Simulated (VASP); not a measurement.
# A VASP study of NiO (PBEsol + U): structure first, properties next, part 3 of 10

Aim: relax NiO, then compute properties on the relaxed cell. The start is a cell from a database of measured crystal structures.

VASP 6.6.1, plane waves and PAW; the level of theory is named at each step.

So far, gap on the k-mesh (eV): step 2 (magnetic order: ferromagnetic) 1.70; step 3 (magnetic order: antiferromagnetic, q = (0, 0, 1/2)) 2.97.

**4. Magnetic order: antiferromagnetic, q = (1/2, 1/2, 0)**

Level of this step: PBEsol, DFT+U (Ni d 5 eV), spin-polarised from an antiferromagnetic start; plane waves and PAW (Ni, O) (VASP).

Next, a pattern with opposite moments, which needs a doubled cell; q is given in the reciprocal vectors of the primitive cell.

The input, INCAR:

```
SYSTEM = NiO
PREC = Accurate
ENCUT = 520
EDIFF = 1E-06
NELM = 100
ISMEAR = 0
SIGMA = 0.05
LREAL = .FALSE.
ALGO = Normal
GGA = PS
NBANDS = 24
ISPIN = 2
MAGMOM = 1 -1 0 0
LDAU = .TRUE.
LDAUTYPE = 2
LDAUL = 2 -1
LDAUU = 5 0
LDAUJ = 0 0
LDAUPRINT = 1
LASPH = .TRUE.
LMAXMIX = 4
LORBIT = 11
LWAVE = .FALSE.
LCHARG = .FALSE.
KPAR = 4
ISIF = 2
```

The input, POSCAR:

```
NiO
1.0
    0.0000000000      4.1718032828      4.1718032828
    2.0859016414      2.0859016414      4.1718032828
    2.0859016414      2.0859016414      0.0000000000
Ni O
2 2
Direct
    0.0000000000      0.0000000000      0.0000000000
    0.5000000000      0.0000000000      0.0000000000
    0.0000000000      0.5000000000      0.5000000000
    0.5000000000      0.5000000000      0.5000000000
```

The input, KPOINTS:

```
Automatic mesh
0
Gamma
9 9 9
0 0 0
```

Potentials, in the order of the species: Ni and O (PBE family, release 64).

On the command line:

```bash
> mpirun -np 4 vasp_std
```

Log:

```text
[... set-up lines as in an earlier step ...]
 entering main loop
       N       E                     dE             d eps       ncg     rms          rms(c)
DAV:   1     0.243630725255E+03    0.24363E+03   -0.15360E+04  7432   0.178E+03
DAV:   2     0.178795727505E+01   -0.24184E+03   -0.22017E+03  7672   0.357E+02
DAV:   3    -0.211626317296E+02   -0.22951E+02   -0.22064E+02  8376   0.127E+02
DAV:   4    -0.215564497938E+02   -0.39382E+00   -0.39328E+00  8112   0.170E+01
DAV:   5    -0.215649167943E+02   -0.84670E-02   -0.84667E-02  8624   0.241E+00    0.224E+01
DAV:   6    -0.215067154255E+02    0.58201E-01   -0.22445E+01  9800   0.983E+01    0.245E+01
DAV:   7    -0.219087521522E+02   -0.40204E+00   -0.36251E+00  8568   0.370E+01    0.127E+01
DAV:   8    -0.221798805371E+02   -0.27113E+00   -0.53260E-01 10072   0.768E+00    0.826E+00
DAV:   9    -0.222762392542E+02   -0.96359E-01   -0.77608E-02  9720   0.109E+01    0.881E-01
DAV:  10    -0.222926037658E+02   -0.16365E-01   -0.56990E-02  9848   0.305E+00    0.429E-01
DAV:  11    -0.222922229675E+02    0.38080E-03   -0.58234E-03  9680   0.182E+00    0.145E-01
DAV:  12    -0.222925923624E+02   -0.36939E-03   -0.10145E-03  8512   0.416E-01    0.928E-02
DAV:  13    -0.222927055561E+02   -0.11319E-03   -0.15560E-04 10536   0.182E-01    0.221E-02
DAV:  14    -0.222927118738E+02   -0.63177E-05   -0.35217E-05  9208   0.579E-02    0.864E-03
DAV:  15    -0.222927117787E+02    0.95075E-07   -0.14052E-06  4992   0.150E-02
   1 F= -.22292712E+02 E0= -.22292712E+02  d E =-.958678E-13  mag=     0.0000
```

It took 26 s on 4 MPI ranks of Intel Xeon 6975P-C (Granite Rapids), shared host; peak memory 1.2 GiB.

From OUTCAR (step 4):

```text
  LATTYP: Found a simple tetragonal cell.
 ALAT       =     2.9499103910
 C/A-ratio  =     1.4142135624

 Subroutine GETGRP returns: Found 16 space group operations
 (whereof 16 operations were pure point group operations)

The static configuration has the point symmetry D_4h.

 Found     75 irreducible k-points:

   k-points           NKPTS =     75   k-points in BZ     NKDIM =     75   number of bands    NBANDS=     24

   dimension x,y,z NGX =    48 NGY =   40 NGZ =   24
   dimension x,y,z NGXF=    96 NGYF=   80 NGZF=   48

   ENCUT  =  520.0 eV  38.22 Ry    6.18 a.u.  10.97  9.50  5.48*2*pi/ulx,y,z

   NELECT =      32.0000    total number of electrons

atom =   1  type =  1  l = 2

 onsite density matrix

spin component  1

  0.9801  0.0000  0.0000 -0.0000  0.0000
  0.0000  0.9800  0.0000 -0.0000  0.0000
  0.0000  0.0000  1.0328 -0.0000  0.0000
 -0.0000 -0.0000 -0.0000  0.9800  0.0000
  0.0000  0.0000  0.0000  0.0000  1.0328

spin component  2

  0.9773  0.0000 -0.0000 -0.0000 -0.0000
  0.0000  0.9776  0.0000 -0.0000 -0.0000
 -0.0000  0.0000  0.1571 -0.0000  0.0000
 -0.0000 -0.0000 -0.0000  0.9776 -0.0000
 -0.0000 -0.0000  0.0000 -0.0000  0.1590

 occupancies and eigenvectors

  o =  0.1571  v =  0.0000  0.0000  0.0000  0.0000  0.0000  0.0000 -0.0000  1.0000  0.0000 -0.0000      0.0000  0.0000  0.0000  0.0000  0.0000  0.0000  0.0000  0.0000  0.0000  0.0000
  o =  0.1590  v =  0.0000  0.0000  0.0000  0.0000  0.0000  0.0000 -0.0000 -0.0000  0.0000 -1.0000      0.0000  0.0000  0.0000  0.0000  0.0000  0.0000  0.0000  0.0000  0.0000  0.0000
  o =  0.9773  v =  0.0000  0.0000  0.0000  0.0000  0.0000  1.0000  0.0000  0.0000  0.0000  0.0000      0.0000  0.0000  0.0000  0.0000  0.0000  0.0000  0.0000  0.0000  0.0000  0.0000
  o =  0.9776  v =  0.0000  0.0000  0.0000  0.0000  0.0000  0.0000  0.9922  0.0000 -0.1249 -0.0000      0.0000  0.0000  0.0000  0.0000  0.0000  0.0000  0.0000  0.0000  0.0000  0.0000
  o =  0.9776  v =  0.0000  0.0000  0.0000  0.0000  0.0000  0.0000  0.1249 -0.0000  0.9922 -0.0000      0.0000  0.0000  0.0000  0.0000  0.0000  0.0000  0.0000  0.0000  0.0000  0.0000
  o =  0.9800  v =  0.0000 -0.9993  0.0000 -0.0382 -0.0000  0.0000  0.0000  0.0000  0.0000  0.0000      0.0000  0.0000  0.0000  0.0000  0.0000  0.0000  0.0000  0.0000  0.0000  0.0000
  o =  0.9800  v =  0.0000 -0.0382 -0.0000  0.9993  0.0000  0.0000  0.0000  0.0000  0.0000  0.0000      0.0000  0.0000  0.0000  0.0000  0.0000  0.0000  0.0000  0.0000  0.0000  0.0000
  o =  0.9801  v =  1.0000  0.0000  0.0000  0.0000  0.0000  0.0000  0.0000  0.0000  0.0000  0.0000      0.0000  0.0000  0.0000  0.0000  0.0000  0.0000  0.0000  0.0000  0.0000  0.0000
  o =  1.0328  v =  0.0000  0.0000  0.0000  0.0000 -1.0000  0.0000  0.0000  0.0000  0.0000  0.0000      0.0000  0.0000  0.0000  0.0000  0.0000  0.0000  0.0000  0.0000  0.0000  0.0000
  o =  1.0328  v =  0.0000  0.0000  1.0000  0.0000  0.0000  0.0000  0.0000  0.0000  0.0000  0.0000      0.0000  0.0000  0.0000  0.0000  0.0000  0.0000  0.0000  0.0000  0.0000  0.0000

atom =   2  type =  1  l = 2

 onsite density matrix

spin component  1

  0.9773  0.0000 -0.0000 -0.0000 -0.0000
  0.0000  0.9776  0.0000  0.0000 -0.0000
 -0.0000  0.0000  0.1571 -0.0000 -0.0000
 -0.0000  0.0000 -0.0000  0.9776  0.0000
 -0.0000 -0.0000 -0.0000  0.0000  0.1590

spin component  2

  0.9801  0.0000  0.0000 -0.0000  0.0000
  0.0000  0.9800 -0.0000  0.0000  0.0000
  0.0000 -0.0000  1.0328  0.0000 -0.0000
 -0.0000  0.0000  0.0000  0.9800  0.0000
  0.0000  0.0000 -0.0000  0.0000  1.0328

 occupancies and eigenvectors

  o =  0.1571  v =  0.0000 -0.0000  1.0000 -0.0000  0.0000  0.0000  0.0000  0.0000  0.0000  0.0000      0.0000  0.0000  0.0000  0.0000  0.0000  0.0000  0.0000  0.0000  0.0000  0.0000
  o =  0.1590  v =  0.0000  0.0000  0.0000  0.0000 -1.0000  0.0000  0.0000  0.0000  0.0000  0.0000      0.0000  0.0000  0.0000  0.0000  0.0000  0.0000  0.0000  0.0000  0.0000  0.0000
  o =  0.9773  v =  1.0000  0.0000  0.0000  0.0000  0.0000  0.0000  0.0000  0.0000  0.0000  0.0000      0.0000  0.0000  0.0000  0.0000  0.0000  0.0000  0.0000  0.0000  0.0000  0.0000
  o =  0.9776  v =  0.0000 -0.9683 -0.0000 -0.2496  0.0000  0.0000  0.0000  0.0000  0.0000  0.0000      0.0000  0.0000  0.0000  0.0000  0.0000  0.0000  0.0000  0.0000  0.0000  0.0000
  o =  0.9776  v =  0.0000  0.2496  0.0000 -0.9683 -0.0000  0.0000  0.0000  0.0000  0.0000  0.0000      0.0000  0.0000  0.0000  0.0000  0.0000  0.0000  0.0000  0.0000  0.0000  0.0000
  o =  0.9800  v =  0.0000  0.0000  0.0000  0.0000  0.0000  0.0000  0.9397 -0.0000 -0.3419 -0.0000      0.0000  0.0000  0.0000  0.0000  0.0000  0.0000  0.0000  0.0000  0.0000  0.0000
  o =  0.9800  v =  0.0000  0.0000  0.0000  0.0000  0.0000  0.0000  0.3419  0.0000  0.9397 -0.0000      0.0000  0.0000  0.0000  0.0000  0.0000  0.0000  0.0000  0.0000  0.0000  0.0000
  o =  0.9801  v =  0.0000  0.0000  0.0000  0.0000  0.0000  1.0000  0.0000  0.0000  0.0000  0.0000      0.0000  0.0000  0.0000  0.0000  0.0000  0.0000  0.0000  0.0000  0.0000  0.0000
  o =  1.0328  v =  0.0000  0.0000  0.0000  0.0000  0.0000  0.0000  0.0000 -0.0000  0.0000  1.0000      0.0000  0.0000  0.0000  0.0000  0.0000  0.0000  0.0000  0.0000  0.0000  0.0000
  o =  1.0328  v =  0.0000  0.0000  0.0000  0.0000  0.0000  0.0000 -0.0000 -1.0000  0.0000 -0.0000      0.0000  0.0000  0.0000  0.0000  0.0000  0.0000  0.0000  0.0000  0.0000  0.0000

 E-fermi :   7.2095

 spin component 1
 k-point     1 :       0.0000    0.0000    0.0000
  band No.  band energies     occupation
    ...
     12       4.0771      1.00000
     13       4.0775      1.00000
     14       5.3847      1.00000
     15       5.3966      1.00000
     16       5.3966      1.00000
     17       8.7822      0.00000
     18       9.0564      0.00000
     19       9.5331      0.00000
     20      14.0057      0.00000
     21      18.5878      0.00000
    ...

 k-point     2 :       0.1111    0.0000    0.0000
  band No.  band energies     occupation
    ...
     12       4.1230      1.00000
     13       4.1279      1.00000
     14       4.9736      1.00000
     15       5.4125      1.00000
     16       5.4240      1.00000
     17       9.0752      0.00000
     18       9.1159      0.00000
     19      10.1788      0.00000
     20      14.4056      0.00000
     21      18.4531      0.00000
    ...

 k-point     3 :       0.2222    0.0000    0.0000
  band No.  band energies     occupation
    ...
     12       4.1412      1.00000
     13       4.2994      1.00000
     14       4.5208      1.00000
     15       5.4911      1.00000
     16       5.7664      1.00000
     17       9.2017      0.00000
     18       9.7601      0.00000
     19      11.5174      0.00000
     20      15.3843      0.00000
     21      17.9429      0.00000
    ...

 k-point     4 :       0.3333    0.0000    0.0000
  band No.  band energies     occupation
    ...
     12       4.1128      1.00000
     13       4.5870      1.00000
     14       4.5915      1.00000
     15       5.4997      1.00000
     16       6.3497      1.00000
     17       9.2604      0.00000
     18      10.4977      0.00000
     19      12.9651      0.00000
     20      16.5047      0.00000
     21      17.0907      0.00000
    ...

  Total       -1.2017335     -1.2017335     -1.2169605      0.0000000     -0.0000000      0.0000000
  in kB      -53.0367957    -53.0367957    -53.7088169      0.0000000     -0.0000000      0.0000000
  external PRESSURE =     -53.2608027 kB  Pullay stress =       0.0000000 kB

  energy-cutoff  :      520.00
  volume of cell :       36.30
      direct lattice vectors                 reciprocal lattice vectors
     0.000000000  4.171803283  4.171803283    -0.239704495  0.239704495  0.000000000
     2.085901641  2.085901641  4.171803283     0.239704495 -0.239704495  0.239704495
     2.085901641  2.085901641  0.000000000     0.239704495  0.239704495 -0.239704495

 POSITION                                       TOTAL-FORCE (eV/Angst)
 -----------------------------------------------------------------------------------
      0.00000      0.00000      0.00000        -0.000000     -0.000000     -0.000000
      0.00000      2.08590      2.08590         0.000000      0.000000     -0.000000
      2.08590      2.08590      2.08590         0.000000      0.000000     -0.000000
      2.08590      4.17180      4.17180         0.000000      0.000000      0.000000
 -----------------------------------------------------------------------------------
    total drift:                                0.000000      0.000000      0.000000

  FREE ENERGIE OF THE ION-ELECTRON SYSTEM (eV)
  ---------------------------------------------------
  free  energy   TOTEN  =       -22.2927117787 eV

  energy  without entropy=      -22.2927117787  energy(sigma->0) =      -22.29271178

 total charge
# of ion       s       p       d       tot
------------------------------------------
    1        0.349   0.433   8.227   9.009
    2        0.349   0.433   8.227   9.009
    3        1.542   3.456   0.000   4.998
    4        1.542   3.456   0.000   4.998
--------------------------------------------------
tot          3.783   7.777  16.453  28.013

 magnetization (x)
# of ion       s       p       d       tot
------------------------------------------
    1        0.015   0.018   1.755   1.789
    2       -0.015  -0.018  -1.755  -1.789
    3       -0.007  -0.065   0.000  -0.072
    4        0.007   0.065   0.000   0.072
--------------------------------------------------
tot          0.000   0.000   0.000   0.000

[... 6 further parts left out ...]
```

At this level the cell is under a tension of 5.3 GPa, so at these settings it is away from equilibrium.

Numbers from this step:

* irreducible k-points: 75
* symmetry operations: 16
* free energy (TOTEN): -22.29 eV
* Fermi energy: 7.210 eV
* pressure: -5.326 GPa
* valence top at k: 0, 0.4444, 0
* conduction bottom at k: 0.4444, 0.4444, 0
* least direct gap at k: 0.4444, -0.3333, 0.2222
* gap on the k-mesh: 1.802 eV
* least direct gap on the k-mesh: 2.441 eV

Spin moment in the PAW sphere by atom:

```tsv
atom	spin moment in the PAW sphere (μB)
Ni1	1.79
Ni2	-1.79
O3	-0.07
O4	0.07
```

The energy lies +7.2 meV an atom from the first pattern. The run ends antiferromagnetic with a largest moment of 1.79 μB, and the mesh shows a gap of 1.80 eV.

**5. The orders side by side**

This step: collinear orders at PBEsol, DFT+U (Ni d 5 eV); plane waves and PAW (VASP 6.6.1).

Derived from the runs above.

Patterns, by row:

```tsv
start	atoms	energy less that of the first (meV/atom)	largest site moment (μB)	end state
ferromagnetic	2	0	1.77	ferromagnetic
antiferromagnetic, q = (0, 0, 1/2)	4	-56	1.67	antiferromagnetic
antiferromagnetic, q = (1/2, 1/2, 0)	4	7.2	1.79	antiferromagnetic
```

The session goes on in the lowest magnetic state found: antiferromagnetic, q = (0, 0, 1/2). The next one lies 56.0 meV an atom higher.

(Part 3 of 10 ends here.)

[Lines on the potential files, build, host, timing and source positions are cut from VASP's logs without a mark.]

[Logs are printed without paths, hosts, clocks, repeated set-up lines and the standing remarks that a program may print on its own settings, such as how far it seeks lower states.]

[Hosts, paths, dates, database ids (printed as entryN), source tags and the programs' standing remarks are cut or masked in the printed files.]

[A measured line is paired with the nearest computed mode of its activity, which favours agreement.]

[In band tables of VASP the shares of atoms and orbitals are scaled to a sum of 1 inside the atoms' spheres.]
